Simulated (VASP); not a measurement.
# GePbS3 (Pm-3m) in VASP: further runs

The runs below take GePbS3 through single point, relaxation of cell and atoms, with PBEsol.

Program: VASP 6.6.1. These are calculated values, not measurements. Logs are shortened: lines on timing, memory, paths and dates and some standing lists are left out, and cuts for length are marked.

## 1. The cell of the first run

The structure is cubic, space group Pm-3m (No. 221). The conventional cell has a = 4.722 Å, b = 4.722 Å, c = 4.722 Å, α = 90.00°, β = 90.00°, γ = 90.00°. Pb (site symmetry m-3m) has 12 S at 3.34 Å and 8 Ge at 4.09 Å within 4.4 Å. Within 3.1 Å of Ge (site symmetry m-3m) lie 6 S at 2.36 Å. S (site symmetry 4/mmm) has 2 Ge at 2.36 Å within 3.1 Å.

## 2. Single point, PBEsol

Contents of INCAR:

```
  PREC = Accurate
  ENCUT = 520
  EDIFF = 1E-6
  ISMEAR = 1
  SIGMA = 0.02
  LREAL = F
  LASPH = T
  NELM = 100
  ALGO = Normal
  ISIF = 2
  LWAVE = F
  LCHARG = F
  GGA = PS
  NBANDS = 31
```

Contents of KPOINTS:

```
Automatic mesh
0
Gamma
  5 5 5
```

Contents of POSCAR:

```
GePbS3
1.0
    4.7223459947      0.0000000000      0.0000000000
    0.0000000000      4.7223459947      0.0000000000
    0.0000000000      0.0000000000      4.7223459947
Pb Ge S
1 1 3
Direct
    0.0000000000      0.0000000000      0.0000000000
    0.5000000000      0.5000000000      0.5000000000
    0.5000000000      0.5000000000      0.0000000000
    0.0000000000      0.5000000000      0.5000000000
    0.5000000000      0.0000000000      0.5000000000
```

Potentials or basis: VASP PAW PBE potentials, release 64 (Pb_d, Ge_d, S).

On the command line:

```console
> cat potpaw_PBE.64/Pb_d/POTCAR potpaw_PBE.64/Ge_d/POTCAR potpaw_PBE.64/S/POTCAR > POTCAR
> mpirun -np 1 vasp_std > vasp.out
```

OUTCAR:

```text
PREC = Accurate
   ENCUT = 520
   EDIFF = 1E-6
   ISMEAR = 1
   LREAL = F
   LASPH = T
   NELM = 100
   ISIF = 2
   GGA = PS

 ion  position               nearest neighbor table
   1  0.000  0.000  0.000-   3 3.34   4 3.34   5 3.34   4 3.34   5 3.34   3 3.34   4 3.34   4 3.34
                             3 3.34   5 3.34   5 3.34   3 3.34
   2  0.500  0.500  0.500-   3 2.36   4 2.36   5 2.36   3 2.36   5 2.36   4 2.36
   3  0.500  0.500  0.000-   2 2.36   2 2.36   1 3.34   1 3.34   1 3.34   1 3.34
   4  0.000  0.500  0.500-   2 2.36   2 2.36   1 3.34   1 3.34   1 3.34   1 3.34
   5  0.500  0.000  0.500-   2 2.36   2 2.36   1 3.34   1 3.34   1 3.34   1 3.34

  LATTYP: Found a simple cubic cell.
 ALAT       =     4.7223459947

  Lattice vectors:

 A1 = (   4.7223459947,   0.0000000000,   0.0000000000)
 A2 = (   0.0000000000,   4.7223459947,   0.0000000000)
 A3 = (   0.0000000000,   0.0000000000,   4.7223459947)

Analysis of symmetry for initial positions (statically):
=====================================================================
 Subroutine PRICEL returns:
 Original cell was already a primitive cell.

 Routine SETGRP: Setting up the symmetry group for a
 simple cubic supercell.

 Subroutine GETGRP returns: Found 48 space group operations
 (whereof 48 operations were pure point group operations)
 out of a pool of 48 trial point group operations.

The static configuration has the point symmetry O_h .

Analysis of symmetry for dynamics (positions and initial velocities):
=====================================================================
 Subroutine PRICEL returns:
 Original cell was already a primitive cell.

 Routine SETGRP: Setting up the symmetry group for a
 simple cubic supercell.

 Subroutine GETGRP returns: Found 48 space group operations
 (whereof 48 operations were pure point group operations)
 out of a pool of 48 trial point group operations.

The dynamic configuration has the point symmetry O_h .

 Subroutine INISYM returns: Found 48 space group operations
 (whereof 48 operations are pure point group operations),
 and found     1 'primitive' translations

----------------------------------------------------------------------------------------

                                     Primitive cell

  volume of cell :     105.3109

  direct lattice vectors                    reciprocal lattice vectors
     4.722345995  0.000000000  0.000000000     0.211759156  0.000000000  0.000000000
     0.000000000  4.722345995  0.000000000     0.000000000  0.211759156  0.000000000
     0.000000000  0.000000000  4.722345995     0.000000000  0.000000000  0.211759156

  length of vectors
     4.722345995  4.722345995  4.722345995     0.211759156  0.211759156  0.211759156

  position of ions in fractional coordinates (direct lattice)
     0.000000000  0.000000000  0.000000000
     0.500000000  0.500000000  0.500000000
     0.500000000  0.500000000  0.000000000
     0.000000000  0.500000000  0.500000000
     0.500000000  0.000000000  0.500000000

  ion indices of the primitive-cell ions
   primitive index   ion index
                 1           1
                 2           2
                 3           3
                 4           4
                 5           5

----------------------------------------------------------------------------------------

 KPOINTS: Automatic mesh

Automatic generation of k-mesh.
 Grid dimensions read from file:
 generate k-points for:    5    5    5

 Generating k-lattice:

  Cartesian coordinates                     Fractional coordinates (reciprocal lattice)
     0.042351831  0.000000000  0.000000000     0.200000000  0.000000000  0.000000000
     0.000000000  0.042351831  0.000000000     0.000000000  0.200000000  0.000000000
     0.000000000  0.000000000  0.042351831     0.000000000  0.000000000  0.200000000

  Length of vectors
     0.042351831  0.042351831  0.042351831

  Shift w.r.t. Gamma in fractional coordinates (k-lattice)
     0.000000000  0.000000000  0.000000000

 Subroutine IBZKPT returns following result:
 ===========================================

 Found     10 irreducible k-points:

 Following reciprocal coordinates:
            Coordinates               Weight
  0.000000  0.000000  0.000000      1.000000
  0.200000  0.000000  0.000000      6.000000
  0.400000  0.000000  0.000000      6.000000
  0.200000  0.200000  0.000000     12.000000
  0.400000  0.200000  0.000000     24.000000
  0.400000  0.400000  0.000000     12.000000
  0.200000  0.200000  0.200000      8.000000
  0.400000  0.200000  0.200000     24.000000
  0.400000  0.400000  0.200000     24.000000
  0.400000  0.400000  0.400000      8.000000
   k-points           NKPTS =     10   k-points in BZ     NKDIM =     10   number of bands    NBANDS=     31
   number of dos      NEDOS =    301   number of ions     NIONS =      5
   total plane-waves  NPLWV =  46656
   dimension x,y,z NGX =    36 NGY =   36 NGZ =   36
   dimension x,y,z NGXF=    72 NGYF=   72 NGZF=   72
   ions per type =               1   1   3
   NGX,Y,Z   is equivalent  to a cutoff of  12.67, 12.67, 12.67 a.u.
   NGXF,Y,Z  is equivalent  to a cutoff of  25.35, 25.35, 25.35 a.u.
 SYSTEM =  unknown system
   PREC   = accura    normal or accurate (medium, high low for compatibility)
   ISTART =      0    job   : 0-new  1-cont  2-samecut
   ICHARG =      2    charge: 1-file 2-atom 10-const
   ISPIN  =      1    spin polarized calculation?
   LNONCOLLINEAR =      F non collinear calculations
   LSORBIT =      F    spin-orbit coupling
   LASPH  =      T    aspherical Exc in radial PAW
   ENCUT  =  520.0 eV  38.22 Ry    6.18 a.u.   8.78  8.78  8.78*2*pi/ulx,y,z
   NELM   =    100;   NELMIN=  2; NELMDL= -5     # of ELM steps
   EDIFF  = 0.1E-05   stopping-criterion for ELM
   LREAL  =      F    real-space projection
   EDIFFG = 0.1E-04   stopping-criterion for IOM
   NSW    =      0    number of steps for IOM
   IBRION =     -1    ionic relax: 0-MD 1-quasi-New 2-CG
   NFREE  =      0    steps in history (QN), initial steepest desc. (CG)
   ISIF   =      2    stress and relaxation
   ISYM   =      2    0-nonsym 1-usesym 2-fastsym
   POTIM  = 0.5000    time-step for ionic-motion
   TEBEG  =    0.0;   TEEND  =   0.0 temperature during run
   PSTRESS=    0.0 pullay stress
   NELECT =      46.0000    total number of electrons
   NUPDOWN=      -1.0000    fix difference up-down
   EMIN   =  10.00;   EMAX   =-10.00  energy-range for DOS
   EFERMI =   0.00;   METHOD = LEGACY
   ISMEAR =     1;   SIGMA  =   0.02  broadening in eV -4-tet -1-fermi 0-gaus
   EFERMI_NEDOS =   21; number of points for ismear=-14 and -15
   IALGO  =     38    algorithm
   IMIX   =      4    mixing-type and parameters
     AMIX     =   0.40;   BMIX     =  1.00
     AMIX_MAG =   1.60;   BMIX_MAG =  1.00
  volume/ion in A,a.u.               =      21.06       142.13
  Fermi-wavevector in a.u.,A,eV,Ry     =   1.242137  2.347299 20.992501  1.542905
  Thomas-Fermi vector in A             =   2.376505
   LORBIT       =      0    0 simple, 1 ext, 2 COOP (PROOUT), +10 PAW based schemes
   GGA     = PS    functional components
   LHFCALC =     F    Hartree Fock is set to
   AEXX    =    0.0000 exact exchange contribution
   IVDW    =     0    specifies the selected vdW correction
   LEPSILON=     F    determine dielectric tensor
   LRPA    =     F    only Hartree local field effects (RPA)
 non-spin polarized calculation
 Methfessel and Paxton  Order N= 1 SIGMA  =   0.02
  energy-cutoff  :      520.00
  volume of cell :      105.31
 maximum number of plane-waves:      2897
 NGX is ok and might be reduce to    36
   NGX = 17   NGY = 17   NGZ = 17

 number of electron      46.0000029 magnetization

 Free energy of the ion-electron system (eV)
  ---------------------------------------------------
  ext. energy  EPLUGINS =         0.00000000
  ---------------------------------------------------
  free energy    TOTEN  =       -22.44005993 eV

  energy without entropy =      -22.43910035  energy(sigma->0) =      -22.43974007

 E-fermi :   5.7505     XC(G=0): -10.4099

 val. band max:        5.7430167972   @ k =   0.4000   0.4000   0.0000
 cond. band min:       5.7555937499   @ k =   0.4000   0.4000   0.2000
 fundamental gap:      0.0125769526
 Fermi energy:         5.7505260911

 k-point     1 :       0.0000    0.0000    0.0000
  band No.  band energies     occupation
      1     -19.4377      2.00000
      2     -19.4377      2.00000
      3     -19.3701      2.00000
      4     -19.3701      2.00000
      5     -19.3701      2.00000
      6     -11.2864      2.00000
[... 23 lines left out ...]
     30      10.8888      0.00000
     31      11.1352      0.00000

 k-point     2 :       0.2000    0.0000    0.0000
  band No.  band energies     occupation
      1     -19.4377      2.00000
      2     -19.4355      2.00000
      3     -19.3703      2.00000
      4     -19.3703      2.00000
      5     -19.3701      2.00000
      6     -11.2847      2.00000
[... 23 lines left out ...]
     30      11.9981      0.00000
     31      11.9986      0.00000

 k-point     3 :       0.4000    0.0000    0.0000
  band No.  band energies     occupation
      1     -19.4376      2.00000
      2     -19.4319      2.00000
      3     -19.3705      2.00000
      4     -19.3705      2.00000
      5     -19.3701      2.00000
      6     -11.2820      2.00000
[... 23 lines left out ...]
     30      13.5245      0.00000
     31      13.9405      0.00000

 k-point     4 :       0.2000    0.2000    0.0000
  band No.  band energies     occupation
      1     -19.4365      2.00000
      2     -19.4343      2.00000
      3     -19.3704      2.00000
      4     -19.3703      2.00000
      5     -19.3703      2.00000
      6     -11.2820      2.00000
[... 159 lines left out ...]
     30      12.5460      0.00000
     31      13.1775      0.00000

 k-point     9 :       0.4000    0.4000    0.2000
  band No.  band energies     occupation
      1     -19.4325      2.00000
      2     -19.4289      2.00000
      3     -19.3709      2.00000
      4     -19.3707      2.00000
      5     -19.3707      2.00000
      6     -11.2917      2.00000
[... 23 lines left out ...]
     30      12.6746      0.00000
     31      13.7149      0.00000

 k-point    10 :       0.4000    0.4000    0.4000
  band No.  band energies     occupation
      1     -19.4289      2.00000
      2     -19.4289      2.00000
      3     -19.3709      2.00000
      4     -19.3709      2.00000
      5     -19.3709      2.00000
      6     -11.2903      2.00000
[... 23 lines left out ...]
     30      11.3510      0.00000
     31      14.1054      0.00000

------------------------ aborting loop because EDIFF is reached ----------------------------------------

  FORCE on cell =-STRESS in cart. coord.  units (eV):
  Direction    XX          YY          ZZ          XY          YZ          ZX
  --------------------------------------------------------------------------------------
  -------------------------------------------------------------------------------------
  Total       -0.0455731     -0.0455731     -0.0455731     -0.0000000     -0.0000000      0.0000000
  in kB       -0.6933397     -0.6933397     -0.6933397     -0.0000000     -0.0000000      0.0000000
  external PRESSURE =      -0.6933397 kB  Pullay stress =       0.0000000 kB

 VOLUME and BASIS-vectors are now :
 -----------------------------------------------------------------------------
  energy-cutoff  :      520.00
  volume of cell :      105.31
      direct lattice vectors                 reciprocal lattice vectors
     4.722345995  0.000000000  0.000000000     0.211759156  0.000000000  0.000000000
     0.000000000  4.722345995  0.000000000     0.000000000  0.211759156  0.000000000
     0.000000000  0.000000000  4.722345995     0.000000000  0.000000000  0.211759156

 POSITION                                       TOTAL-FORCE (eV/Angst)
 -----------------------------------------------------------------------------------
      0.00000      0.00000      0.00000         0.000000      0.000000      0.000000
      2.36117      2.36117      2.36117         0.000000      0.000000      0.000000
      2.36117      2.36117      0.00000         0.000000      0.000000      0.000000
      0.00000      2.36117      2.36117         0.000000      0.000000      0.000000
      2.36117      0.00000      2.36117         0.000000      0.000000      0.000000
 -----------------------------------------------------------------------------------
    total drift:                                0.000000      0.000000      0.000000

  FREE ENERGIE OF THE ION-ELECTRON SYSTEM (eV)
  ---------------------------------------------------
  free  energy   TOTEN  =       -22.4400599256 eV

  energy  without entropy=      -22.4391003516  energy(sigma->0) =      -22.43974007
```

Run time: 19 s. Hardware: 1 thread of Intel Xeon 6975P-C, shared host; peak memory 0.22 GiB.

What came out:

| Item | Value |
| --- | --- |
| Free energy | -22.4401 eV |
| Pressure | -0.1 GPa |
| Band gap on the k mesh | zero (bands 23 and 24 overlap by 1.31 eV) |

Caveat: the PAW data sets were made with another functional, which shifts forces and pressure a little; spin-orbit coupling is left out, which moves the levels of the heavy elements.

## 3. Relaxation of cell and atoms, PBEsol

This run uses another cell than the first one, of 15.68 Å³/atom.

Contents of INCAR:

```
PREC = Accurate
ENCUT = 600
EDIFF = 1E-7
ISMEAR = 1
SIGMA = 0.02
LREAL = False
LASPH = True
NELM = 80
ALGO = Normal
ISIF = 3
LWAVE = False
LCHARG = False
GGA = PS
IBRION = 2
NSW = 80
EDIFFG = -0.03
```

KPOINTS is that of step 2.

POSCAR, as its differences from that of step 2:

```diff
@@ -2,5 +2,5 @@
 1.0
-    4.7223459947      0.0000000000      0.0000000000
-    0.0000000000      4.7223459947      0.0000000000
-    0.0000000000      0.0000000000      4.7223459947
+    4.2800000000      0.0000000000      0.0000000000
+    0.0000000000      4.2800000000      0.0000000000
+    0.0000000000      0.0000000000      4.2800000000
 Pb Ge S
```

Potentials or basis: VASP PAW PBE potentials, release 64 (Pb_d, Ge_d, S).

On the command line:

```console
> cat potpaw_PBE.64/Pb_d/POTCAR potpaw_PBE.64/Ge_d/POTCAR potpaw_PBE.64/S/POTCAR > POTCAR
> mpirun -np 1 vasp_std > vasp.out
```

It took 73 s on 1 thread of Intel Xeon 6975P-C, shared host; peak memory 0.23 GiB.

The run converged. Its results:

| Quantity | Value |
| --- | --- |
| Free energy | -22.4310 eV |
| Relaxed volume | 21.07 Å³/atom |
| Relaxed cell | a = 4.723 Å, b = 4.723 Å, c = 4.723 Å, α = 90.00°, β = 90.00°, γ = 90.00° |
| Space group after relaxing (to 0.1 Å) | Pm-3m (No. 221) |
| Energy gained by relaxing | 513.6 meV/atom |
| Ionic steps | 3 |
| Pressure after relaxing | -0.1 GPa |
| Band gap on the k mesh | zero (bands 23 and 24 overlap by 1.31 eV) |

Step by step:
```
step  energy change (eV)  largest force (eV/Å)  pressure (GPa)  volume (Å³)
   1              0.0000                0.0000           39.54        78.40
   2             -1.5990                0.0000           -9.72       131.03
   3             -2.5678                0.0000           -0.08       105.35
```

Final structure:
```xyz
5
Lattice="4.7229 0.0000 0.0000 0.0000 4.7229 0.0000 0.0000 0.0000 4.7229" Properties=species:S:1:pos:R:3 pbc="T T T"
Pb    0.0000    0.0000    0.0000
Ge    2.3615    2.3615    2.3615
S     2.3615    2.3615    0.0000
S     0.0000    2.3615    2.3615
S     2.3615    0.0000    2.3615
```

Levels at points of the mesh, in eV from the Fermi level:
```
           k point  band 21  band 22  band 23  band 24  band 25  band 26
(0.00, 0.00, 0.00)    -1.54    -1.24    -1.24    -1.24     4.29     4.30
```

Caveat: the volume moved by over 15 % at a fixed basis, so the end points are rough; the PAW data sets were made with another functional, which shifts forces and pressure a little; spin-orbit coupling is left out, which moves the levels of the heavy elements.

## 4. Relaxation of cell and atoms, PBEsol

Contents of INCAR:

```
PREC     = Accurate       # precision mode
ENCUT    = 600            # plane-wave cutoff, eV
EDIFF    = 1E-7           # SCF threshold, eV
ISMEAR   = 1              # smearing method
SIGMA    = 0.02           # smearing width, eV
LREAL    = F              # projectors in reciprocal space
LASPH    = T              # aspherical terms in the spheres
NELM     = 60             # most SCF steps
ALGO     = Normal         # electronic algorithm
ISIF     = 3              # what is computed and relaxed
LWAVE    = F              # write WAVECAR
LCHARG   = F              # write CHGCAR
GGA      = PS             # functional
IBRION   = 2              # ionic algorithm
NSW      = 80             # ionic steps
EDIFFG   = -0.03          # ionic threshold
```

Contents of KPOINTS:

```
regular mesh
0
Gamma
  5 5 5
```

POSCAR, as its differences from that of step 3:

```diff
@@ -2,5 +2,5 @@
 1.0
-    4.2800000000      0.0000000000      0.0000000000
-    0.0000000000      4.2800000000      0.0000000000
-    0.0000000000      0.0000000000      4.2800000000
+    4.7223459947      0.0000000000      0.0000000000
+    0.0000000000      4.7223459947      0.0000000000
+    0.0000000000      0.0000000000      4.7223459947
 Pb Ge S
```

On the command line:

```console
> cat potpaw_PBE.64/Pb_d/POTCAR potpaw_PBE.64/Ge_d/POTCAR potpaw_PBE.64/S/POTCAR > POTCAR
> mpirun -np 1 vasp_std > vasp.out
```

Wall time 36 s (1 thread of Intel Xeon 6975P-C, shared host); peak memory 0.25 GiB.

Results (log left out):

- Free energy: -22.4405 eV
- Pressure after relaxing: 0.0 GPa
- Band gap on the k mesh: zero (bands 23 and 24 overlap by 1.31 eV)

Final structure:
```
Pb Ge S
1.0
     4.72235    0.00000    0.00000
     0.00000    4.72235    0.00000
     0.00000    0.00000    4.72235
Pb Ge S
1 1 3
Direct
  0.00000 0.00000 0.00000
  0.50000 0.50000 0.50000
  0.50000 0.50000 0.00000
  0.00000 0.50000 0.50000
  0.50000 0.00000 0.50000
```

Levels at points of the mesh, in eV from the Fermi level:
```tsv
k point	band 21	band 22	band 23	band 24	band 25	band 26
(0.00, 0.00, 0.00)	-1.54	-1.24	-1.24	-1.24	4.30	4.30
```

Caveat: the relaxation stopped at its first step, so nothing moved; the PAW data sets were made with another functional, which shifts forces and pressure a little; spin-orbit coupling is left out, which moves the levels of the heavy elements.

## 5. The runs side by side

```csv
task,cell,cutoff (eV),gap on the mesh (eV),pressure (GPa)
single point,"a = 4.722 Å, 5 atoms",520,none,-0.1
relaxation of cell and atoms,"relaxed from a = 4.280 Å, 5 atoms",600,none,-0.1
relaxation of cell and atoms,"relaxed from a = 4.722 Å, 5 atoms",600,none,0.0
```

Alike in all rows: level PBEsol; potentials or basis VASP PAW PBE potentials, release 64 (Pb_d, Ge_d, S); no spin polarisation; k mesh 5 × 5 × 5; smearing methfessel-paxton 0.02 eV.

Caveats: the PAW data sets were made with another functional, which shifts forces and pressure a little; spin-orbit coupling is left out, which moves the levels of the heavy elements; the volume moved by over 15 % at a fixed basis, so the end points are rough (at least some runs); the relaxation stopped at its first step, so nothing moved (at least some runs).

Total energies depend on the potentials used, so only differences within one code and one set of settings carry meaning.
